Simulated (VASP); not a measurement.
# RuF2 (R-3m) in VASP: notebook

The runs below take RuF2 through single point, with PBEsol.

Everything below comes from runs of VASP 6.6.1. Logs are shortened: lines on timing, memory, paths and dates and some standing lists are left out, and cuts for length are marked.

**1. The structure**

Symmetry: R-3m, No. 166, trigonal system. Conventional cell: a = 2.953 Å, b = 2.953 Å, c = 13.393 Å, α = 90.00°, β = 90.00°, γ = 120.00°. Ru (site symmetry -3m) is surrounded by 6 F at 2.02 Å. Around F (site symmetry 3m) lie 3 Ru at 2.02 Å.

The cell was built by a generator and needn't be a form met in nature.

**2. Single point, PBEsol, collinear spin, ferromagnetic start**

Contents of INCAR:

```
  PREC = Accurate
  ENCUT = 520
  EDIFF = 1E-6
  ISMEAR = 0
  SIGMA = 0.05
  LREAL = False
  LASPH = True
  NELM = 60
  ALGO = Fast
  ISIF = 2
  LWAVE = False
  LCHARG = True
  ISPIN = 2
  MAGMOM = 1 0 0
  LORBIT = 11
  LMAXMIX = 4
  GGA = PS
  LELF = True
  LVHAR = True
```

Contents of KPOINTS:

```
Automatic mesh
0
Gamma
  7 7 7
```

Contents of POSCAR:

```
RuF2
1.0
    1.4766179400      0.8525257600      4.4643721500
   -1.4766179400      0.8525257600      4.4643721500
    0.0000000000     -1.7050515300      4.4643721500
Ru F
1 2
Direct
    0.0000000000      0.0000000000      0.0000000000
    0.2520000000      0.2520000000      0.2520000000
    0.7480000000      0.7480000000      0.7480000000
```

Potentials or basis: VASP PAW PBE potentials, release 64 (Ru_pv, F).

Started as:

```sh
$ cat potpaw_PBE.64/Ru_pv/POTCAR potpaw_PBE.64/F/POTCAR > POTCAR
$ mpirun -np 1 vasp_std > vasp.out
```

OUTCAR:

```text
PREC = Accurate
   ENCUT = 520
   EDIFF = 1E-6
   ISMEAR = 0
   LREAL = False
   LASPH = True
   NELM = 60
   ISIF = 2
   ISPIN = 2
   LORBIT = 11
   GGA = PS

 ion  position               nearest neighbor table
   1  0.000  0.000  0.000-   3 2.02   2 2.02   3 2.02   3 2.02   2 2.02   2 2.02
   2  0.252  0.252  0.252-   1 2.02   1 2.02   1 2.02
   3  0.748  0.748  0.748-   1 2.02   1 2.02   1 2.02

  LATTYP: Found a trigonal (rhomboedric) cell.
 ALAT       =     4.7788931151
 COS(alpha) =     0.8090535270

  Lattice vectors:

 A1 = (   1.4766179400,   0.8525257600,   4.4643721500)
 A2 = (  -1.4766179400,   0.8525257600,   4.4643721500)
 A3 = (   0.0000000000,  -1.7050515300,   4.4643721500)

Analysis of symmetry for initial positions (statically):
=====================================================================
 Subroutine PRICEL returns:
 Original cell was already a primitive cell.

 Routine SETGRP: Setting up the symmetry group for a
 trigonal (rhombohedral) supercell.

 Subroutine GETGRP returns: Found 12 space group operations
 (whereof 12 operations were pure point group operations)
 out of a pool of 12 trial point group operations.

The static configuration has the point symmetry D_3d.

Analysis of symmetry for dynamics (positions and initial velocities):
=====================================================================
 Subroutine PRICEL returns:
 Original cell was already a primitive cell.

 Routine SETGRP: Setting up the symmetry group for a
 trigonal (rhombohedral) supercell.

 Subroutine GETGRP returns: Found 12 space group operations
 (whereof 12 operations were pure point group operations)
 out of a pool of 12 trial point group operations.

The dynamic configuration has the point symmetry D_3d.

Analysis of structural, dynamic, and magnetic symmetry:
=====================================================================
 Subroutine PRICEL returns:
 Original cell was already a primitive cell.

 Routine SETGRP: Setting up the symmetry group for a
 trigonal (rhombohedral) supercell.

 Subroutine GETGRP returns: Found 12 space group operations
 (whereof 12 operations were pure point group operations)
 out of a pool of 12 trial point group operations.

The overall configuration has the point symmetry D_3d.

 Subroutine INISYM returns: Found 12 space group operations
 (whereof 12 operations are pure point group operations),
 and found     1 'primitive' translations

----------------------------------------------------------------------------------------

                                     Primitive cell

  volume of cell :      33.7200

  direct lattice vectors                    reciprocal lattice vectors
     1.476617940  0.852525760  4.464372150     0.338611625  0.195497513  0.074665221
    -1.476617940  0.852525760  4.464372150    -0.338611625  0.195497513  0.074665221
     0.000000000 -1.705051530  4.464372150     0.000000000 -0.390995026  0.074665221

  length of vectors
     4.778893115  4.778893115  4.778893116     0.398060304  0.398060304  0.398060304

  position of ions in fractional coordinates (direct lattice)
     0.000000000  0.000000000  0.000000000
     0.252000000  0.252000000  0.252000000
     0.748000000  0.748000000  0.748000000

  ion indices of the primitive-cell ions
   primitive index   ion index
                 1           1
                 2           2
                 3           3

----------------------------------------------------------------------------------------

 KPOINTS: Automatic mesh

Automatic generation of k-mesh.
 Grid dimensions read from file:
 generate k-points for:    7    7    7

 Generating k-lattice:

  Cartesian coordinates                     Fractional coordinates (reciprocal lattice)
     0.048373089  0.027928216  0.010666460     0.142857143  0.000000000  0.000000000
    -0.048373089  0.027928216  0.010666460     0.000000000  0.142857143  0.000000000
     0.000000000 -0.055856432  0.010666460    -0.000000000 -0.000000000  0.142857143

  Length of vectors
     0.056865758  0.056865758  0.056865758

  Shift w.r.t. Gamma in fractional coordinates (k-lattice)
     0.000000000  0.000000000  0.000000000

 Subroutine IBZKPT returns following result:
 ===========================================

 Found     44 irreducible k-points:

 Following reciprocal coordinates:
            Coordinates               Weight
  0.000000  0.000000  0.000000      1.000000
  0.142857  0.000000  0.000000      6.000000
  0.285714  0.000000  0.000000      6.000000
  0.428571  0.000000  0.000000      6.000000
  0.142857  0.142857  0.000000      6.000000
  0.285714  0.142857  0.000000     12.000000
[... 16 lines left out ...]
  0.285714  0.285714  0.142857      6.000000
  0.428571  0.285714  0.142857     12.000000
 [... further k-points ...]
   k-points           NKPTS =     44   k-points in BZ     NKDIM =     44   number of bands    NBANDS=     19
   number of dos      NEDOS =    301   number of ions     NIONS =      3
   total plane-waves  NPLWV =  46656
   dimension x,y,z NGX =    36 NGY =   36 NGZ =   36
   dimension x,y,z NGXF=    72 NGYF=   72 NGZF=   72
   ions per type =               1   2
   NGX,Y,Z   is equivalent  to a cutoff of  12.52, 12.52, 12.52 a.u.
   NGXF,Y,Z  is equivalent  to a cutoff of  25.05, 25.05, 25.05 a.u.
 SYSTEM =  unknown system
   PREC   = accura    normal or accurate (medium, high low for compatibility)
   ISTART =      0    job   : 0-new  1-cont  2-samecut
   ICHARG =      2    charge: 1-file 2-atom 10-const
   ISPIN  =      2    spin polarized calculation?
   LNONCOLLINEAR =      F non collinear calculations
   LSORBIT =      F    spin-orbit coupling
   LASPH  =      T    aspherical Exc in radial PAW
   ENCUT  =  520.0 eV  38.22 Ry    6.18 a.u.   8.89  8.89  8.89*2*pi/ulx,y,z
   NELM   =     60;   NELMIN=  2; NELMDL= -5     # of ELM steps
   EDIFF  = 0.1E-05   stopping-criterion for ELM
   LREAL  =      F    real-space projection
   EDIFFG = 0.1E-04   stopping-criterion for IOM
   NSW    =      0    number of steps for IOM
   IBRION =     -1    ionic relax: 0-MD 1-quasi-New 2-CG
   NFREE  =      0    steps in history (QN), initial steepest desc. (CG)
   ISIF   =      2    stress and relaxation
   ISYM   =      2    0-nonsym 1-usesym 2-fastsym
   POTIM  = 0.5000    time-step for ionic-motion
   TEBEG  =    0.0;   TEEND  =   0.0 temperature during run
   PSTRESS=    0.0 pullay stress
   NELECT =      28.0000    total number of electrons
   NUPDOWN=      -1.0000    fix difference up-down
   EMIN   =  10.00;   EMAX   =-10.00  energy-range for DOS
   EFERMI =   0.00;   METHOD = LEGACY
   ISMEAR =     0;   SIGMA  =   0.05  broadening in eV -4-tet -1-fermi 0-gaus
   EFERMI_NEDOS =   21; number of points for ismear=-14 and -15
   IALGO  =     68    algorithm
   IMIX   =      4    mixing-type and parameters
     AMIX     =   0.40;   BMIX     =  1.00
     AMIX_MAG =   1.60;   BMIX_MAG =  1.00
  volume/ion in A,a.u.               =      11.24        75.85
  Fermi-wavevector in a.u.,A,eV,Ry     =   1.538739  2.907796 32.214772  2.367719
  Thomas-Fermi vector in A             =   2.645066
   LORBIT       =     11    0 simple, 1 ext, 2 COOP (PROOUT), +10 PAW based schemes
   GGA     = PS    functional components
   LHFCALC =     F    Hartree Fock is set to
   AEXX    =    0.0000 exact exchange contribution
   IVDW    =     0    specifies the selected vdW correction
   LEPSILON=     F    determine dielectric tensor
   LRPA    =     F    only Hartree local field effects (RPA)
 spin polarized calculation
 RMM-DIIS sequential band-by-band and
 Gauss-broadening in eV      SIGMA  =   0.05
  energy-cutoff  :      520.00
  volume of cell :       33.72
 maximum number of plane-waves:       931
   NGX = 17   NGY = 17   NGZ = 17

 number of electron      28.0000000 magnetization       0.0000044

 number of electron      28.0000000 magnetization      -0.0000027

 Free energy of the ion-electron system (eV)
  ---------------------------------------------------
  ext. energy  EPLUGINS =         0.00000000
  ---------------------------------------------------
  free energy    TOTEN  =       -15.90974637 eV

  energy without entropy =      -15.90974637  energy(sigma->0) =      -15.90974637

 E-fermi :   7.1375     XC(G=0): -11.5147

 val. band max:        6.8835917084   @ k =   0.4286   0.2857   0.0000
 cond. band min:       7.5670662904   @ k =  -0.4286   0.2857   0.2857
 fundamental gap:      0.6834745820
 Fermi energy:         7.1375231341

 spin component 1

 k-point     1 :       0.0000    0.0000    0.0000
  band No.  band energies     occupation
      1     -36.0131      1.00000
      2     -35.8834      1.00000
      3     -35.8834      1.00000
      4     -20.0225      1.00000
      5     -19.0396      1.00000
      6      -3.0855      1.00000
[... 11 lines left out ...]
     18      13.8749      0.00000
     19      18.5391      0.00000
[... 489 lines left out ...]
      3     -35.9381      1.00000
      4     -19.5721      1.00000
      5     -19.3007      1.00000
      6      -2.5904      1.00000
[... 11 lines left out ...]
     18      14.8790      0.00000
     19      18.3996      0.00000

 [... further k-points ...]

 spin component 2

 k-point     1 :       0.0000    0.0000    0.0000
  band No.  band energies     occupation
      1     -36.0131      1.00000
      2     -35.8834      1.00000
      3     -35.8834      1.00000
      4     -20.0225      1.00000
      5     -19.0396      1.00000
      6      -3.0855      1.00000
[... 11 lines left out ...]
     18      13.8749      0.00000
     19      18.5319      0.00000
[... 489 lines left out ...]
      3     -35.9382      1.00000
      4     -19.5721      1.00000
      5     -19.3007      1.00000
      6      -2.5904      1.00000
[... 11 lines left out ...]
     18      14.8790      0.00000
     19      18.4034      0.00000

 [... further k-points ...]

------------------------ aborting loop because EDIFF is reached ----------------------------------------

  FORCE on cell =-STRESS in cart. coord.  units (eV):
  Direction    XX          YY          ZZ          XY          YZ          ZX
  --------------------------------------------------------------------------------------
  -------------------------------------------------------------------------------------
  Total        6.0404705      6.0404705      2.9233601      0.0000000     -0.0000000      0.0000000
  in kB      287.0080370    287.0080358    138.9010727      0.0000000     -0.0000001      0.0000000
  external PRESSURE =     237.6390485 kB  Pullay stress =       0.0000000 kB

 VOLUME and BASIS-vectors are now :
 -----------------------------------------------------------------------------
  energy-cutoff  :      520.00
  volume of cell :       33.72
      direct lattice vectors                 reciprocal lattice vectors
     1.476617940  0.852525760  4.464372150     0.338611625  0.195497513  0.074665221
    -1.476617940  0.852525760  4.464372150    -0.338611625  0.195497513  0.074665221
     0.000000000 -1.705051530  4.464372150     0.000000000 -0.390995026  0.074665221

 POSITION                                       TOTAL-FORCE (eV/Angst)
 -----------------------------------------------------------------------------------
      0.00000      0.00000      0.00000         0.000000      0.000000     -0.000000
      0.00000     -0.00000      3.37507         0.000000      0.000000     -1.137221
      0.00000     -0.00000     10.01805         0.000000     -0.000000      1.137221
 -----------------------------------------------------------------------------------
    total drift:                               -0.000000     -0.000000     -0.000000

  FREE ENERGIE OF THE ION-ELECTRON SYSTEM (eV)
  ---------------------------------------------------
  free  energy   TOTEN  =       -15.9097463705 eV

  energy  without entropy=      -15.9097463705  energy(sigma->0) =      -15.90974637

 total charge

# of ion       s       p       d       tot
------------------------------------------
    1        0.225   6.205   6.191  12.620
    2        1.734   4.345   0.000   6.079
    3        1.734   4.345   0.000   6.079
--------------------------------------------------
tot          3.693  14.894   6.191  24.778

 magnetization (x)

# of ion       s       p       d       tot
------------------------------------------
    1       -0.000  -0.000  -0.000  -0.000
    2        0.000   0.000   0.000   0.000
    3        0.000   0.000   0.000   0.000
--------------------------------------------------
tot         -0.000  -0.000  -0.000  -0.000
```

It took 71 s on 1 thread of AMD EPYC 9R45 (Zen 5), shared host; peak memory 0.23 GiB.

Results:

```
Free energy                                           : -15.9097 eV
Pressure                                              : 23.8 GPa
Largest force                                         : 1.137 eV/Å
Band gap on the k mesh                                : 0.68 eV, indirect (least direct gap 1.05 eV)
Net moment                                            : 0.00 μB per cell
Valence electrons inside the program's atomic spheres : Ru 12.62; F 6.08
```

Forces on the atoms (eV/Å):
```
Ru   0.000  0.000  0.000
F    0.000  0.000 -1.137
F    0.000  0.000  1.137
```

Stress tensor (GPa, compression positive):
```
28.70  0.00  0.00
 0.00 28.70  0.00
 0.00  0.00 13.89
```

Caveat: so large a pressure means that the cell lies far from this level's equilibrium, or that cutoff or potentials fall short; the potentials were made for another functional, which shifts forces and pressure; an odd mesh through Γ misses points on the zone boundary, where band edges often lie. A hybrid or GW would open this gap; PBEsol tends to underestimate it.

**3. Single point, PBEsol, collinear spin, random start**

Contents of INCAR:

```
SYSTEM = RuF2
PREC = Accurate
ENCUT = 520
EDIFF = 1E-6
ISMEAR = 0
SIGMA = 0.05
LREAL = .False.
LASPH = .True.
NELM = 60
ALGO = Normal
ISIF = 2
LWAVE = .False.
LCHARG = .False.
ISPIN = 2
MAGMOM = -0.05 0 0
LORBIT = 11
LMAXMIX = 4
GGA = PS
NBANDS = 25
```

Contents of KPOINTS:

```
regular mesh
0
Gamma
  7 7 7
  0 0 0
```

POSCAR is that of step 2.

Potentials or basis: VASP PAW PBE potentials, release 64 (Ru_pv, F).

Started as:

```sh
$ cat potpaw_PBE.64/Ru_pv/POTCAR potpaw_PBE.64/F/POTCAR > POTCAR
$ mpirun -np 1 vasp_std > vasp.out
```

It took 74 s on 1 thread of AMD EPYC 9R45 (Zen 5), shared host; peak memory 0.24 GiB.

It converged, with:

| Property | Result |
| --- | --- |
| Free energy | -15.9097 eV |
| Pressure | 23.8 GPa |
| Largest force | 1.137 eV/Å |
| Band gap on the k mesh | 0.68 eV, indirect (least direct gap 1.05 eV) |
| Net moment | 0.00 μB per cell |
| Valence electrons inside the program's atomic spheres | Ru 12.62; F 6.08 |

Forces on the atoms (eV/Å):
```
Ru   0.000  0.000  0.000
F    0.000  0.000 -1.137
F    0.000  0.000  1.137
```

Stress tensor (GPa, compression positive):
```
28.70  0.00  0.00
 0.00 28.70  0.00
 0.00  0.00 13.89
```

Levels at points of the mesh, in eV from the valence-band top:
Spin up:
```tsv
k point	band 10	band 11	band 12	band 13	band 14	band 15	band 16	band 17	band 18	band 19
(0.00, 0.00, 0.00)	-7.00	-6.58	-1.56	-1.56	-0.72	1.34	1.34	1.48	6.99	11.50
```
Spin down:
| k point | band 11 | band 12 | band 13 | band 14 | band 15 | band 16 | band 17 | band 18 |
| --- | --- | --- | --- | --- | --- | --- | --- | --- |
| (0.00, 0.00, 0.00) | -6.58 | -1.56 | -1.56 | -0.72 | 1.34 | 1.34 | 1.48 | 6.99 |

Caveat: so large a pressure means that the cell lies far from this level's equilibrium, or that cutoff or potentials fall short; the potentials were made for another functional, which shifts forces and pressure; an odd mesh through Γ misses points on the zone boundary, where band edges often lie. Expect the measured gap to be larger: semilocal functionals such as PBEsol lack the derivative discontinuity.

**4. Single point, PBEsol, collinear spin, ferromagnetic start**

Contents of INCAR:

```
  PREC = Accurate
  ENCUT = 520
  EDIFF = 1E-6
  ISMEAR = 0
  SIGMA = 0.05
  LREAL = F
  LASPH = T
  NELM = 60
  ALGO = Normal
  ISIF = 2
  LWAVE = F
  LCHARG = F
  ISPIN = 2
  MAGMOM = 1 0 0
  LORBIT = 11
  NUPDOWN = 4
  LMAXMIX = 4
  GGA = PS
  NBANDS = 25
```

Contents of KPOINTS:

```
regular mesh
0
Gamma
  7 7 7
```

POSCAR is that of step 3.

Started as:

```sh
$ cat potpaw_PBE.64/Ru_pv/POTCAR potpaw_PBE.64/F/POTCAR > POTCAR
$ mpirun -np 1 vasp_std > vasp.out
```

It took 78 s on 1 thread of AMD EPYC 9R45 (Zen 5), shared host; peak memory 0.24 GiB.

The run converged. Its results:

```
Free energy                                           : -13.9957 eV
Pressure                                              : 61.1 GPa
Largest force                                         : 4.930 eV/Å
Net moment                                            : 4.00 μB per cell
Site moments                                          : Ru +3.29; F +0.26 μB
Valence electrons inside the program's atomic spheres : Ru 12.50; F 6.12
```

Forces on the atoms (eV/Å):
```
Ru   0.000  0.000  0.000
F    0.000  0.000 -4.930
F    0.000  0.000  4.930
```

Stress tensor (GPa, compression positive):
```
64.92  0.00  0.00
 0.00 64.92  0.00
 0.00  0.00 53.37
```

Caveat: the moment is held away from its start; the pressure on the cell as given is tens of GPa; the PAW data sets were made with another functional, which shifts forces and pressure a little; the total moment is fixed, so each spin has its own Fermi level.

**5. Summary**

```csv
spin,fixed moment (μB),gap on the mesh (eV),pressure (GPa),moment (μB),largest force (eV/Å)
"collinear, ferromagnetic start",-,0.68,23.8,0.00,1.14
"collinear, random start",-,0.68,23.8,0.00,1.14
"collinear, ferromagnetic start",4,-,61.1,4.00,4.93
```

Alike in all rows: task single point; level PBEsol; potentials or basis VASP PAW PBE potentials, release 64 (Ru_pv, F); cell as given; k mesh 7 × 7 × 7; cutoff (eV) 520; smearing gaussian 0.05 eV.

Caveats: so large a pressure means that the cell lies far from this level's equilibrium, or that cutoff or potentials fall short (some runs); the potentials were made for another functional, which shifts forces and pressure (some runs); an odd mesh through Γ misses points on the zone boundary, where band edges often lie (some runs); the moment is held away from its start (some runs); the pressure on the cell as given is tens of GPa (some runs); the PAW data sets were made with another functional, which shifts forces and pressure a little (some runs); the total moment is fixed, so each spin has its own Fermi level (some runs).

Absolute energies hang on the potentials; compare differences alone.
